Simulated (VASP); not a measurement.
Set up this calculation in VASP 6.6.1, as the native input.

```
Task                   : work function
Functional             : PBEsol
Potentials or basis    : VASP PAW PBE potentials, release 64 (Rh_pv, Al)
Cutoff                 : 520 eV
k mesh                 : 13 × 9 × 1
Occupations            : methfessel-paxton, width 0.1 eV
Spin                   : no spin polarisation
Dipole correction      : yes
Further INCAR settings : ALGO = Normal; EDIFF = 1e-07
```

The structure of AlRh lies in POSCAR:

```
AlRh                                    
1.0
    2.9717100000      0.0000000000      0.0000000000
    0.0000000000      4.2026325400      0.0000000000
    0.0000000000      0.0000000000     16.1012800800
  Rh              Al            
     2     2
Direct
     0.0000000000000000    0.0000000000000000    0.4381332912654554
     0.0000000000000000    0.5000000000000000    0.5618667087345446
     0.5000000000000000    0.5000000000000000    0.4341727432099975
     0.5000000000000000    0.0000000000000000    0.5658272567900025
```

The cell was built by a generator and needn't be a form met in nature.

The input as run:

INCAR

```
PREC     = Accurate       # precision mode
ENCUT    = 520            # plane-wave cutoff, eV
EDIFF    = 1E-7           # SCF threshold, eV
ISMEAR   = 1              # smearing method
SIGMA    = 0.1            # smearing width, eV
LREAL    = False          # projectors in reciprocal space
LASPH    = True           # aspherical terms in the spheres
NELM     = 100            # most SCF steps
ALGO     = Normal         # electronic algorithm
ISIF     = 2              # what is computed and relaxed
LWAVE    = False          # write WAVECAR
LCHARG   = True           # write CHGCAR
LDIPOL   = True         
IDIPOL   = 3            
DIPOL    = 0.5 0.5 0.500
GGA      = PS             # functional
LVHAR    = True         
LVACPOTAV= True         
KPAR     = 2
```

KPOINTS

```
Automatic mesh
0
Gamma
  13 9 1
```

Potentials or basis: VASP PAW PBE potentials, release 64 (Rh_pv, Al).

The run is started by

```bash
$ cat potpaw_PBE.64/Rh_pv/POTCAR potpaw_PBE.64/Al/POTCAR > POTCAR
$ mpirun -np 2 vasp_std > vasp.out
```

Results of the run:

```yaml
Largest_force: 0.004 eV/Å
Band_gap_on_the_k_mesh: none (metal or under the smearing width)
Work_function_of_the_upper_face: 4.86 eV
Work_function_of_the_lower_face: 4.86 eV
```

Caveat: the PAW data sets were made with another functional, which shifts forces and pressure a little.

Wall time 95 s on 2 MPI ranks on Intel(R) Xeon(R) Platinum 8488C (Sapphire Rapids), on a shared host, peak memory 0.36 GiB a rank.
